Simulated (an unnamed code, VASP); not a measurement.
# In28P27 (start site: In_i (6-fold void)): VASP beside the unnamed code

Wanted: the spread between two codes on one cell, functional and k mesh. The cell is taken from a series of runs on this material, whose earlier steps may have relaxed, scaled, displaced or heated it; both programs get it as it stands.

Calculated with the unnamed code; plane waves, with VASP 6.6.1 beside it; r2SCAN.

**1. The structure**

The cell holds 55 atoms: 28 In and 27 P. Cell: a = 12.532 Å, b = 12.532 Å, c = 12.532 Å, α = 60.0°, β = 60.0°, γ = 60.0°. It derives from InP (InP (F-43m)). Nearest the centre at fractional (0.708, 0.208, 0.208): In28 at 1.25 Å, P48 at 2.45 Å, P50 at 2.45 Å, P47 at 2.46 Å, In23 at 2.64 Å, In20 at 2.64 Å, In22 at 2.65 Å, P29 at 3.81 Å. The cell carries charge +3.

As a file:

```
In P
1.0
     0.00000    8.86133    8.86133
     8.86133    0.00000    8.86133
     8.86133    8.86133    0.00000
In P
28 27
Direct
  0.00888 0.98933 0.98887
  0.00877 0.98933 0.34555
  0.99902 0.99832 0.66760
  0.00878 0.34598 0.98889
  0.99789 0.33485 0.33441
  0.99783 0.33479 0.66558
  0.99902 0.66804 0.99787
  0.99782 0.66603 0.33434
  0.99888 0.66806 0.66761
  0.34310 0.99680 0.99634
  0.33092 0.99829 0.33570
  0.33094 0.99831 0.66764
  0.33092 0.33614 0.99785
  0.32905 0.33479 0.33435
  0.33089 0.33605 0.66762
  0.33094 0.66808 0.99786
  0.33089 0.66805 0.33560
  0.33047 0.66761 0.66718
  0.65956 0.99677 0.99630
  0.65217 0.98923 0.34564
  0.65956 0.99675 0.67999
  0.65216 0.34610 0.98878
  0.65216 0.34602 0.34558
  0.66123 0.33614 0.66758
  0.65954 0.68045 0.99634
  0.66123 0.66802 0.33570
  0.66124 0.66805 0.66760
  0.83041 0.16773 0.16730
  0.08108 0.08409 0.08365
  0.08221 0.08637 0.41889
  0.08223 0.08630 0.74508
  0.08222 0.41934 0.08593
  0.08066 0.41765 0.41720
  0.08220 0.41936 0.74510
  0.08223 0.74553 0.08584
  0.08220 0.74554 0.41892
  0.08152 0.75060 0.75016
  0.41177 0.08635 0.08592
  0.40839 0.08629 0.41891
  0.41179 0.08628 0.74857
  0.40839 0.41935 0.08586
  0.40839 0.41935 0.41891
  0.41351 0.41865 0.75013
  0.41177 0.74903 0.08583
  0.41351 0.75057 0.41821
  0.41351 0.75057 0.75013
  0.74689 0.08407 0.08362
  0.74682 0.08405 0.41796
  0.74922 0.08635 0.74851
  0.74683 0.41843 0.08359
  0.74938 0.41931 0.41887
  0.74930 0.41933 0.74501
  0.74922 0.74898 0.08591
  0.74929 0.74545 0.41888
  0.74911 0.74897 0.74857
```

**2. VASP: single point, r2SCAN**

With cell and atoms fixed, the geometry can't cause a difference; cores, projectors, grids and the points listed under the comparison can.

Lines of VASP's logs that name or quote its potential files are left out.

Input file INCAR:

```
SYSTEM = In28P27
PREC = Accurate
ENCUT = 440
EDIFF = 1E-06
NELM = 120
ISMEAR = 0
SIGMA = 0.01
LREAL = Auto
ALGO = Normal
METAGGA = R2SCAN
LASPH = .TRUE.
NELECT = 496
NBANDS = 288
LORBIT = 11
LWAVE = .FALSE.
LCHARG = .FALSE.
ISIF = 2
ISYM = 0
GGA_COMPAT = .FALSE.
EFERMI = MIDGAP
LMIXTAU = .TRUE.
KPAR = 4
```

Input file POSCAR:

```
In28P27
1.0
    0.0000000000      8.8613319841      8.8613319841
    8.8613319841      0.0000000000      8.8613319841
    8.8613319841      8.8613319841      0.0000000000
In P
28 27
Direct
    0.0088800000      0.9893300000      0.9888700000
    0.0087700000      0.9893300000      0.3455500000
    0.9990200000      0.9983200000      0.6676000000
    0.0087800000      0.3459800000      0.9888900000
    0.9978900000      0.3348500000      0.3344100000
    0.9978300000      0.3347900000      0.6655800000
    0.9990200000      0.6680400000      0.9978700000
    0.9978200000      0.6660300000      0.3343400000
    0.9988800000      0.6680600000      0.6676100000
    0.3431000000      0.9968000000      0.9963400000
    0.3309200000      0.9982900000      0.3357000000
    0.3309400000      0.9983100000      0.6676400000
    0.3309200000      0.3361400000      0.9978500000
    0.3290500000      0.3347900000      0.3343500000
    0.3308900000      0.3360500000      0.6676200000
    0.3309400000      0.6680800000      0.9978600000
    0.3308900000      0.6680500000      0.3356000000
    0.3304700000      0.6676100000      0.6671800000
    0.6595600000      0.9967700000      0.9963000000
    0.6521700000      0.9892300000      0.3456400000
    0.6595600000      0.9967500000      0.6799900000
    0.6521600000      0.3461000000      0.9887800000
    0.6521600000      0.3460200000      0.3455800000
    0.6612300000      0.3361400000      0.6675800000
    0.6595400000      0.6804500000      0.9963400000
    0.6612300000      0.6680200000      0.3357000000
    0.6612400000      0.6680500000      0.6676000000
    0.8304100000      0.1677300000      0.1673000000
    0.0810800000      0.0840900000      0.0836500000
    0.0822100000      0.0863700000      0.4188900000
    0.0822300000      0.0863000000      0.7450800000
    0.0822200000      0.4193400000      0.0859300000
    0.0806600000      0.4176500000      0.4172000000
    0.0822000000      0.4193600000      0.7451000000
    0.0822300000      0.7455300000      0.0858400000
    0.0822000000      0.7455400000      0.4189200000
    0.0815200000      0.7506000000      0.7501600000
    0.4117700000      0.0863500000      0.0859200000
    0.4083900000      0.0862900000      0.4189100000
    0.4117900000      0.0862800000      0.7485700000
    0.4083900000      0.4193500000      0.0858600000
    0.4083900000      0.4193500000      0.4189100000
    0.4135100000      0.4186500000      0.7501300000
    0.4117700000      0.7490300000      0.0858300000
    0.4135100000      0.7505700000      0.4182100000
    0.4135100000      0.7505700000      0.7501300000
    0.7468900000      0.0840700000      0.0836200000
    0.7468200000      0.0840500000      0.4179600000
    0.7492200000      0.0863500000      0.7485100000
    0.7468300000      0.4184300000      0.0835900000
    0.7493800000      0.4193100000      0.4188700000
    0.7493000000      0.4193300000      0.7450100000
    0.7492200000      0.7489800000      0.0859100000
    0.7492900000      0.7454500000      0.4188800000
    0.7491100000      0.7489700000      0.7485700000
```

Input file KPOINTS:

```
Points of the shifted mesh
8
Reciprocal
 0.2500000000  0.2500000000  0.2500000000 1
 0.2500000000  0.2500000000  0.7500000000 1
 0.2500000000  0.7500000000  0.2500000000 1
 0.2500000000  0.7500000000  0.7500000000 1
 0.7500000000  0.2500000000  0.2500000000 1
 0.7500000000  0.2500000000  0.7500000000 1
 0.7500000000  0.7500000000  0.2500000000 1
 0.7500000000  0.7500000000  0.7500000000 1
```

PAW data sets: In_d and P (PBE family, release 64).

Run with:

```sh
$ mpirun -np 8 vasp_std
```

Numbers of over 12 decimals in the logs are rounded to 6 here.

The log of the run:

```text
[banner, memory and clock lines left out]
running    8 mpi-ranks, on    1 nodes
[...]
|                                                                             |
|           W    W    AA    RRRRR   N    N  II  N    N   GGGG   !!!           |
|           W    W   A  A   R    R  NN   N  II  NN   N  G    G  !!!           |
|           W    W  A    A  R    R  N N  N  II  N N  N  G       !!!           |
|           W WW W  AAAAAA  RRRRR   N  N N  II  N  N N  G  GGG   !            |
|           WW  WW  A    A  R   R   N   NN  II  N   NN  G    G                |
|           W    W  A    A  R    R  N    N  II  N    N   GGGG   !!!           |
|                                                                             |
|     For optimal performance we recommend to set                             |
|       NCORE = 2 up to number-of-cores-per-socket                            |
|     NCORE specifies how many cores store one orbital (NPAR=cpu/NCORE).      |
|     This setting can greatly improve the performance of VASP for DFT.       |
[...]
DAV:   5    -0.100654592537E+04   -0.41225E+01   -0.40931E+01  6160   0.139E+01BRMIX: very serious problems
 the old and the new charge density differ
 old charge density:   499.00000 new  496.00000
BRMIX: very serious problems
 the old and the new charge density differ
 old charge density:   499.00000 new  496.00000
BRMIX: very serious problems
 the old and the new charge density differ
 old charge density:   499.00000 new  496.00000
BRMIX: very serious problems
 the old and the new charge density differ
 old charge density:   499.00000 new  496.00000
    0.464E+01
DAV:   6    -0.952896107372E+03    0.53650E+02   -0.52222E+01  6096   0.437E+01    0.206E+01
DAV:   7    -0.905382866581E+03    0.47513E+02   -0.14298E+01  4848   0.102E+01    0.968E+00
DAV:   8    -0.925769494324E+03   -0.20387E+02   -0.11173E+01  4832   0.975E+00    0.547E+00
DAV:   9    -0.907149105786E+03    0.18620E+02   -0.59221E+00  4792   0.680E+00    0.319E+00
[...]
DAV:  26    -0.908953205723E+03   -0.18136E-04   -0.19806E-05  4344   0.106E-02    0.182E-02
DAV:  27    -0.908953207364E+03   -0.16416E-05   -0.69005E-06  4656   0.594E-03    0.767E-03
DAV:  28    -0.908953207891E+03   -0.52651E-06   -0.72531E-07  2504   0.288E-03
   1 F= -.90895321E+03 E0= -.90895321E+03  d E =0.000000E+00
```

From OUTCAR (step 2):

```text
  Total      -20.7275609    -20.7326768    -20.7276649     -0.3921470     -0.4132356     -0.3975476
  in kB      -23.8633694    -23.8692593    -23.8634892     -0.4514737     -0.4757527     -0.4576913
  external PRESSURE =     -23.8653726 kB  Pullay stress =       0.0000000 kB

 POSITION                                       TOTAL-FORCE (eV/Angst)
 -----------------------------------------------------------------------------------
     17.52949      8.84139      8.84547        -0.020816     -0.000063     -0.000711
     11.82881      3.13975      8.84450         0.001346      0.020784     -0.001892
     14.76227     14.76847     17.69909        -0.001085     -0.000791      0.000617
     11.82873      8.84069      3.14365         0.002596     -0.001518      0.021628
      5.93054     11.80595     11.80985         0.002788     -0.000204      0.000520
      8.86461     14.74003     11.80879        -0.000200     -0.003858      0.000995
     14.76218     17.69511     14.77237        -0.000287      0.000703     -0.000885
      8.86461     11.80471     14.74393        -0.000510      0.000613     -0.002931
     11.83582     14.76732     14.77131        -0.001425     -0.000123     -0.000390
     17.66188     11.86922     11.87330        -0.007692      0.007734      0.007720
     11.82093      5.90714     11.77857         0.001862      0.000912     -0.002108
     14.76254      8.84875     11.77893        -0.002021     -0.001243     -0.000330
     11.82093     11.77467      5.91104         0.002433     -0.000903      0.001067
      5.92947      5.87861      5.88251         0.002657     -0.001896     -0.002374
[...]
-----------------------------------------------------------------------------------
    total drift:                               -0.026353      0.026237      0.024032

  FREE ENERGIE OF THE ION-ELECTRON SYSTEM (eV)
  ---------------------------------------------------
  free  energy   TOTEN  =      -908.9532078906 eV

  energy  without entropy=     -908.9532078906  energy(sigma->0) =     -908.95320789

[... 2 further parts left out ...]
```

The run ends at a pressure of -2.39 GPa, with forces up to 0.022 eV/Å.

**3. The unnamed code: single point, r2SCAN**

The unnamed code runs on its PAW soft_1 files.

The same cell, functional and mesh now go to the unnamed code.

Input file input.yaml:

```yaml
crystal:
  checkpoint: "../qp3.relax.run"
  host: checkpoint
total_charge: 3
basis:
  ecutwfc: 500
  xc_grid: 2
hamiltonian:
  xc: r2scan
  pseudopotentials: { kind: paw, paw: { folder: soft_1 } }
kpoints:
  mp_grid: { grid: [2, 2, 2], shift: [0.5, 0.5, 0.5] }
scf:
  occupations: { method: fixed }
  max_iter: 100
output:
  forces: true
  charged_corrections:
    epsilon: 11.88
    static_epsilon: 14.87
    defect_position: [0.708333, 0.208333, 0.208333]
  eigenvalues: true
  eigenstates: { localisation: true }
checkpoint:
  read: "../qp3.relax.run"
  write: "../qp3.semi.run"
  compress: false
  write_wavefunctions: false
  write_every: 100000
```

Run with:

```sh
$ dft run input.yaml --threads 32 --pin off --max-ram 84787MiB --backend cuda --events-out ev --progress --plain --runs-dir out --max-vram 78GiB
```

The log of the run:

```text
crystal.checkpoint: the structure is that of <dir>, a `relax` run, at its step 10: its result, under r2scan at a charge of 3 e; 55 atoms read, 0 with a starting moment; crystal.structure_sha256 for this input is
Engine: dft, aarch64-unknown-linux-gnu
Pseudopotentials: kind: paw
Pseudopotential: In, paw, valence charge 13, recommended cutoff 500 eV (meta_gga), soft_1/In.paw
Pseudopotential: P, paw, valence charge 5, recommended cutoff 500 eV (meta_gga), soft_1/P.paw
Functional definition: r2SCAN
  parameter k0 = 0.174
  parameter k1 = 0.065
  parameter a1 = 4.9479
  exchange = r2scan_x(k0 = k0, k1 = k1, a1 = a1)
  correlation = r2scan_c
device memory: the entry about to start is reckoned to put 16.7 GiB on a device that reports 158.2 GiB free (of which the cap on the GPU budget leaves the run 78.0 GiB)
GPU FFT provider: cuFFT
GPU libraries: cuBLAS 13.8.1, cuFFT 12.4.0, cuSOLVER 12.3.2
GPU matrix products: emulated (plane waves: as basis.precision tells), large ones in fixed point in workspaces of 1.00 GiB
Crystal: 55 atoms, lattice volume = 1391.640 Å³
Basis set: ecut = 500 eV, 35557 PW (Γ), exchange–correlation on 192×192×192 points (8 copies of the dense FFT grid, shifted against one another)
Bands: 303, of which v1, the nominal top of the filled ones, is band 248 counted from 1 (247 counted from 0)
Symmetry: 1 space group operations
Space group: P1 (ITA 1), of the structure as read, at distance tolerance 1.1e-4 Å
k-points: 4 of 8 (time reversal used)
Non-local potential: In, projectors of the file, l = 0: 2, l = 1: 2, l = 2: 2, l = 3: 1
Non-local potential: P, projectors of the file, l = 0: 2, l = 1: 2, l = 2: 1
PAW form: soft (Blöchl's): semilocal exchange-correlation on the pseudo side does not see the compensation charge
PAW frozen core: In, regenerated for the run's functional (the file was generated under x = pbe(κ = 0.804, μ = 0.219515), c = pbe(β = 0.066725))
PAW frozen core: P, regenerated for the run's functional (the file was generated under x = pbe(κ = 0.804, μ = 0.219515), c = pbe(β = 0.066725))
PAW one-centre angular grid: In, 590 points (default); XC on 160 Gauss nodes
PAW one-centre angular grid: P, 302 points (default); XC on 160 Gauss nodes
Initial density: read from a saved state, or passed on in memory by an earlier SCF of this step, an earlier step, the calling program or the single point that the run made first
Stability of the state it starts from, as read at its close in the unpolarized treatment: not read negative (Ritz values of 1 − χ₀K, real part plus size of imaginary part, from 0.86 to 1.1, by its mixing steps under no symmetry)
Initial wavefunctions: those read from a saved state, or passed on in memory by an earlier step or the calling program
GPU buffer pool allocated for 884736 grid points (all kernels)
GPU transforms: local potential and band sums: pruned to the plane-wave sphere, on 96×96×96
Functional: x = r2scan, c = r2scan; τ floored in thin density (d = 2e-4 eV/Å³)
SCF iter   1: F=—  HF=-177670.447833 eV  |Δ(HF+E_count)|=         —  Δρ=3.01e-7  dr2=1.12e-9  dr2_τ=2.51e-11  Hψ=2984
preconditioner: auto → Resta (q_TF=auto, 2.297 Å⁻¹)  ε∞=3.5  [insulator: Δε(μ)=0.598 eV  Ē_g=13.925 eV  n_scr=282 (ndim 8)  ℏωp=22.2 eV  f_vac=0.019  ε∞_Penn≈3.5]
SCF iter   2: F=-177670.447833 eV  HF=-177670.447833 eV  |Δ(HF+E_count)|=  5.24e-10  Δρ=1.80e-7  dr2=3.74e-10  dr2_τ=7.19e-12  Hψ=2155
SCF 1 converged in 2 iterations: F = -177670.447833 eV  dr2 = 3.74e-10
  greatest PAW one-centre occupation: 0.982 electrons in one spin orbital (limit 2), on the In atom at site 54 (counted from 0), in its partial waves of l = 2
SCF converged after 2 iterations
Free energy (F): -177670.447833 eV
Harris-Foulkes:  -177670.447833 eV  (|F-HF|=3.49e-10)
Internal energy: -177670.447833 eV  (E = F + TS)
E sigma→0 (E₀):  -177670.447833 eV
Fermi energy:    6.693524 eV
--- Per-component energies (eV) ---
  E_band       = -1739.687725
  E_kinetic    = 7936.387302
  E_local      = -37511.477878  (includes V_loc(G=0)·N_el)
  E_nonlocal   = 10020.175915
  E_hartree    = 15105.043476
  E_xc         = -5485.176202
  E_vxc        = -4359.074316  (∫ρ·V_xc dr)
  E_paw        = -133907.282227  (= ΣΔE_a)
  E_vpaw       = -8292.687889  (= ΣTr[D̂ρ^β])
  E_aug_tail   = -0.002278  (compensation charges beyond the density's cutoff)
  E_vtau       = 256.904503  (kinetic-family band-sum trace: ∫τ·v_τ [+ j·A + Jᵃ·Aᵃ] dr)
  E_ewald      = -33852.698589
  E_core_change = 24.582648  (= ΣΔE_core)
  E_smearing   = -0.000000  (= −TS)
  E_closure    = 0.000000  (closes the sum)
  E_deformation_potential = 39.266336  (in the stress; not in F)
  Σ components = -177670.447833   (vs F -177670.447833, Δ=0.00e0)
--- Forces (eV/Å), atoms counted from 1 ---
  atom   1  In    -0.00306581    -0.00061638    -0.00090885
  atom   2  P      0.00006337    -0.00134151    -0.00156267
  atom   3  In     0.00133211     0.00319365    -0.00123409
  atom   4  P      0.00031558    -0.00083175     0.00065792
  atom   5  In    -0.00027389    -0.00005232    -0.00067437
  atom   6  P      0.00113697     0.00015476     0.00047005
  [... 49 more lines of this table ...]
  max |Σ_I F_I| component: 2.91e-4 eV/Å
--- Charged-cell corrections in eV (Makov–Payne, q = +3.000 e, ε = 11.880 of the electrons, 14.870 with the ions) ---
  F (periodic)     = -177670.447833  (uncorrected; the corrections below are reported, never added to it)
  E_corr1          = +1.411059  (monopole, q²α_M/2εL)
  F Makov-Payne    = n/a  (the rows are of the electrons' constant alone; dft place-levels tells what screens the charge)
  no potential alignment in this run, which stands beside a crystal: run the host's input off dft write-host-input, and read the two finished runs by dft place-levels (neither reads a slab, a wire or a sheet, whose cell leaves a vacuum)
--- Band table (eV) ---
  k-point 0: bands = ["-8.9795", "-8.9780", "-8.9777", "-8.8949", "-8.8949", "-8.1288", "-8.1288", "-8.1259", "-8.1053", "-8.1028", "-8.1028", "-8.0696", "-8.0670", "-8.0670", "-8.0568", "-8.0564", "-
  k-point 1: bands = ["-8.9795", "-8.9780", "-8.9777", "-8.8949", "-8.8949", "-8.1297", "-8.1285", "-8.1247", "-8.1048", "-8.1042", "-8.1031", "-8.0696", "-8.0685", "-8.0676", "-8.0575", "-8.0572", "-
  k-point 2: bands = ["-8.9795", "-8.9780", "-8.9777", "-8.8949", "-8.8949", "-8.1297", "-8.1285", "-8.1247", "-8.1048", "-8.1042", "-8.1031", "-8.0696", "-8.0685", "-8.0676", "-8.0575", "-8.0572", "-
  k-point 3: bands = ["-8.9795", "-8.9780", "-8.9777", "-8.8949", "-8.8949", "-8.1297", "-8.1285", "-8.1247", "-8.1048", "-8.1042", "-8.1031", "-8.0696", "-8.0685", "-8.0675", "-8.0574", "-8.0571", "-
```

Elapsed: 4.2 s, on 1 × NVIDIA GB200 (shared by up to 2 runs) with 32 threads of Arm Neoverse V2, shared host; peak memory 2.2 GiB.

**4. Comparison**

Known differences besides the potentials themselves: VASP keeps PBE cores, the unnamed code makes them for the functional; fixed occupations in the unnamed code, narrow Gaussian smearing in VASP; the cutoff is 500 eV in the unnamed code and 440 eV in VASP (PREC = Accurate, projectors in real space). Total energies have different zeros and are not compared.

Compared:

```csv
quantity,unnamed code,VASP,difference
gap on the k mesh (eV),0.598,0.590,+0.008
```

The largest component of a force difference here is 19 meV/Å. A gap on the mesh is an upper bound, since the band edges may lie between its points. The cell carries a charge of +3 e against a uniform background, so its pressure also hangs on how the neutralising background is counted, and in a defect's cell a gap may be the spacing between its levels.

**5. Results**

```
difference in gap on the k mesh (single point, r2SCAN) : 0.0080 eV
```

In words: The difference in gap on the k mesh is 0.0080 eV (single point, r2SCAN), within the 0.08 eV picked in this series as the mark of a large difference. How closely two codes agree says nothing of how well the functional describes the real material.

[Lines on the potential files, build, host, timing and source positions are cut from VASP's logs without a mark.]

[Logs are printed without paths, hosts, clocks, repeated set-up lines and the standing remarks that a program may print on its own settings, such as how far it seeks lower states.]

[Hosts, paths, dates, database ids (printed as entryN), source tags and the programs' standing remarks are cut or masked in the printed files.]

[VASP runs that did not converge can be left out without a line of their own.]
